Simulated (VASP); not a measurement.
Calculation: PBE GGA, VASP's PBE PAW potentials (set 64) (plane waves; VASP 6.6.1).

Input for VASP

POSCAR:
```
PtSe2
1.0
  3.6676690000   0.0000000000   0.0000000000
 -1.8338350000   3.1762950000   0.0000000000
  0.0000000000   0.0000000000  14.9820460000
Pt Se
1 2
Direct
  0.0000000000   0.0000000000   0.5000000000
  0.3333330000   0.6666670000   0.5995210000
  0.6666670000   0.3333330000   0.4004790000
```

**INCAR**
```
LCHARG=.FALSE.
LWAVE=.FALSE.
SIGMA=0.05
ISIF=2
ISMEAR=1
ALGO=Normal   ! blocked Davidson
DIPOL=0.5 0.5 0.5
LMAXMIX=6   ! l cut-off of mixed one-centre charges
LASPH=.TRUE.   ! aspherical one-centre terms
IDIPOL=3
NELM=100   ! most electronic steps
EDIFF=1E-6   ! SCF stop (eV)
LREAL=.FALSE.
GGA=PE   ! PBE
SYSTEM=PtSe2
ENCUT=300
PREC=Accurate
LDIPOL=.TRUE.
```

File KPOINTS:
```
Automatic mesh
0
Gamma
7 7 1
0 0 0
```

POTCAR, in this order: Pt Se (PBE.64 set). Program: vasp_std.

The resulting files:

**OUTCAR**
```
 ion  position               nearest neighbor table
   1  0.000  0.000  0.500-   2 2.59   3 2.59   3 2.59   2 2.59   3 2.59   2 2.59
   2  0.333  0.667  0.600-   1 2.59   1 2.59   1 2.59
   3  0.667  0.333  0.400-   1 2.59   1 2.59   1 2.59
  LATTYP: Found a hexagonal cell.
 ALAT       =     3.6676690000
 C/A-ratio  =     4.0848958835
 Subroutine PRICEL returns:
 Original cell was already a primitive cell.
 Subroutine GETGRP returns: Found 12 space group operations
The static configuration has the point symmetry D_3d.
The dynamic configuration has the point symmetry D_3d.
 Subroutine INISYM returns: Found 12 space group operations
 Subroutine IBZKPT returns following result:
 Found      8 irreducible k-points:

 Following reciprocal coordinates:
            Coordinates               Weight
  0.000000  0.000000  0.000000      1.000000
  0.142857  0.000000  0.000000      6.000000
  0.285714  0.000000  0.000000      6.000000
  0.428571  0.000000  0.000000      6.000000
  0.142857  0.142857  0.000000      6.000000
  0.285714  0.142857  0.000000     12.000000
  0.428571  0.142857  0.000000      6.000000
  0.285714  0.285714  0.000000      6.000000
   k-points           NKPTS =      8   k-points in BZ     NKDIM =      8   number of bands    NBANDS=     15
   number of dos      NEDOS =    301   number of ions     NIONS =      3
   total plane-waves  NPLWV =  51840
   dimension x,y,z NGX =    24 NGY =   24 NGZ =   90
   dimension x,y,z NGXF=    48 NGYF=   48 NGZF=  180
   ions per type =               1   2
   PREC   = accura    normal or accurate (medium, high low for compatibility)
   ISTART =      0    job   : 0-new  1-cont  2-samecut
   ICHARG =      2    charge: 1-file 2-atom 10-const
   ISPIN  =      1    spin polarized calculation?
   LNONCOLLINEAR =      F non collinear calculations
   LSORBIT =      F    spin-orbit coupling
   INIWAV =      1    electr: 0-lowe 1-rand  2-diag
   ENCUT  =  300.0 eV  22.05 Ry    4.70 a.u.   5.18  5.18 21.16*2*pi/ulx,y,z
...
```

**OSZICAR**
```
       N       E                     dE             d eps       ncg     rms          rms(c)
DAV:   1     0.121988250523E+03    0.12199E+03   -0.63746E+03   240   0.736E+02
DAV:   2    -0.536359911043E+01   -0.12735E+03   -0.12474E+03   348   0.171E+02
DAV:   3    -0.147472469749E+02   -0.93836E+01   -0.93352E+01   296   0.568E+01
DAV:   4    -0.148898997334E+02   -0.14265E+00   -0.14254E+00   311   0.767E+00
DAV:   5    -0.148925772888E+02   -0.26776E-02   -0.26751E-02   317   0.103E+00    0.108E+01
DAV:   6    -0.143186801652E+02    0.57390E+00   -0.48311E+00   261   0.222E+01    0.671E+00
DAV:   7    -0.140942759146E+02    0.22440E+00   -0.11425E+00   268   0.116E+01    0.305E+00
DAV:   8    -0.140722632662E+02    0.22013E-01   -0.83819E-02   324   0.233E+00    0.752E-01
DAV:   9    -0.140690901171E+02    0.31731E-02   -0.15549E-02   324   0.132E+00    0.237E-01
DAV:  10    -0.140689571017E+02    0.13302E-03   -0.35527E-03   338   0.503E-01    0.748E-02
DAV:  11    -0.140689298941E+02    0.27208E-04   -0.12618E-04   268   0.127E-01    0.322E-02
DAV:  12    -0.140689239864E+02    0.59077E-05   -0.70627E-05   268   0.475E-02    0.169E-02
DAV:  13    -0.140689279376E+02   -0.39512E-05   -0.14164E-05   296   0.339E-02    0.683E-03
DAV:  14    -0.140689608468E+02   -0.32909E-04   -0.11648E-05   268   0.147E-02    0.658E-03
DAV:  15    -0.140689901942E+02   -0.29347E-04   -0.53268E-06   303   0.824E-03    0.256E-03
DAV:  16    -0.140690240321E+02   -0.33838E-04   -0.10928E-06   233   0.752E-03    0.124E-03
DAV:  17    -0.140690412678E+02   -0.17236E-04   -0.50913E-07   232   0.299E-03    0.746E-04
DAV:  18    -0.140690449856E+02   -0.37178E-05   -0.15498E-07   232   0.187E-03    0.234E-04
DAV:  19    -0.140690454826E+02   -0.49700E-06   -0.22464E-08   260   0.596E-04
   1 F= -.14069045E+02 E0= -.14069237E+02  d E =0.574477E-03
```

### OUTCAR
```
------------------------ aborting loop because EDIFF is reached ----------------------------------------
  FORCE on cell =-STRESS in cart. coord.  units (eV):
  Direction    XX          YY          ZZ          XY          YZ          ZX
  --------------------------------------------------------------------------------------
  Total       -1.4320220     -1.4320225     -4.2600291      0.0000002      0.0000000      0.0000000
  in kB      -13.1455327    -13.1455366    -39.1057890      0.0000021      0.0000000      0.0000000
  external PRESSURE =     -21.7989528 kB  Pullay stress =       0.0000000 kB
  volume of cell :      174.53
      direct lattice vectors                 reciprocal lattice vectors
     3.667669000  0.000000000  0.000000000     0.272652739  0.157416152  0.000000000
    -1.833835000  3.176295000  0.000000000     0.000000000  0.314832218  0.000000000
     0.000000000  0.000000000 14.982046000     0.000000000  0.000000000  0.066746558
 POSITION                                       TOTAL-FORCE (eV/Angst)
 -----------------------------------------------------------------------------------
      0.00000      0.00000      7.49102        -0.000000      0.000000      0.000000
     -0.00000      2.11753      8.98205         0.000000      0.000000     -1.403539
      1.83384      1.05876      5.99999         0.000000     -0.000000      1.403539
 -----------------------------------------------------------------------------------
    total drift:                               -0.000000     -0.000000      0.000000
  FREE ENERGIE OF THE ION-ELECTRON SYSTEM (eV)
  ---------------------------------------------------
  free  energy   TOTEN  =       -14.0690454826 eV

  energy  without entropy=      -14.0696199599  energy(sigma->0) =      -14.06923698
```
(Selected blocks of OUTCAR.)

OUTCAR:
```
 val. band max:       -1.5030446978   @ k =   0.0000   0.0000   0.0000

 cond. band min:      -0.5124624154   @ k =   0.2857   0.2857   0.0000


 Fermi energy:        -1.4748726981

 k-point     1 :       0.0000    0.0000    0.0000
  band No.  band energies     occupation
      1     -15.3142      2.00000
      2     -14.1299      2.00000
      3      -6.7746      2.00000
      4      -6.0552      2.00000
      5      -6.0552      2.00000
      6      -4.2935      2.00000
      7      -4.2935      2.00000
      8      -3.3566      2.00000
      9      -2.7391      2.00000
     10      -1.5031      1.80605
     11      -1.5030      1.80587
     12       0.8492      0.00000
     13       0.8492      0.00000
     14       2.4549      0.00000
     15       3.7144      0.00000

 k-point     2 :       0.1429    0.0000    0.0000
  band No.  band energies     occupation
      1     -15.1136      2.00000
      2     -14.0864      2.00000
      3      -6.5406      2.00000
      4      -6.1842      2.00000
      5      -5.9676      2.00000
      6      -4.6446      2.00000
      7      -4.3920      2.00000
      8      -3.7199      2.00000
      9      -2.4488      2.00000
     10      -1.8578      2.00000
     11      -1.5296      2.06468
     12      -0.1558      0.00000
     13       0.6277      0.00000
     14       3.1136      0.00000
     15       3.9827      0.00000

 k-point     3 :       0.2857    0.0000    0.0000
  band No.  band energies     occupation
      1     -14.6029      2.00000
      2     -13.9859      2.00000
      3      -6.4426      2.00000
      4      -6.0528      2.00000
      5      -5.8684      2.00000
      6      -5.5721      2.00000
      7      -4.3384      2.00000
      8      -4.0130      2.00000
      9      -2.8727      2.00000
     10      -2.2720      2.00000
     11      -1.9584      2.00000
     12      -0.4098      0.00000
     13       0.4723      0.00000
     14       3.4554      0.00000
     15       4.1582      0.00000
...
```

At this cut-off the stress carries a Pulay error, which pulls relaxed volumes low. The cell holds a wide vacuum, so values per volume refer to the whole cell. Unless said otherwise, spin-orbit coupling is left out, though it shifts the bands of the heavy elements here.

The cell is a single sheet with vacuum, built from a generated structure and not relaxed: the Se atoms still feel forces of 1.40 eV/Å, so the band edges are not those of relaxed PtSe2. The sheet has a gap on this mesh. The occupations just below and above 2 near the valence band's top come from the Methfessel-Paxton smearing (ISMEAR=1), not from metallic bands.
